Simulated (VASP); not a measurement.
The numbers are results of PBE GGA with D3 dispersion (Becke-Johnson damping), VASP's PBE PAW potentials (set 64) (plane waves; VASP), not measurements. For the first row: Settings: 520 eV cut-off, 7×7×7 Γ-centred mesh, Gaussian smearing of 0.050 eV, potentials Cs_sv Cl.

| system | energy (eV/atom) |
|---|---|
| CsCl (CsCl type) | -3.4712 |
| Cs atom | -0.1659 |
| Cl atom | -0.3707 |

Atoms are spin-polarised in a large box without symmetry, with the spin fixed by Hund's rule, and may not be in the lowest state of each functional; no zero-point energy is added.

Task: What is the cohesive energy per atom of CsCl?

Result: The references average (1×(-0.1659) + 1×(-0.3707))/2 = -0.2683 eV, so the cohesive energy is -0.2683 − (-3.4712) = 3.203 eV/atom. Measured: about 3.3 eV/atom at 0 K (as given by CRC Handbook of Chemistry and Physics, Standard Thermodynamic Properties of Chemical Substances; atomisation enthalpy at 298 K (3.321) less the gas atoms' H298-H0 (0.065), plus the solid's thermal (0.064) and zero-point (0.015) energy from a Debye model with theta = 150 K fitted to S(298) = 101.2 J/(mol K); atoms in their measured spin-orbit ground levels).
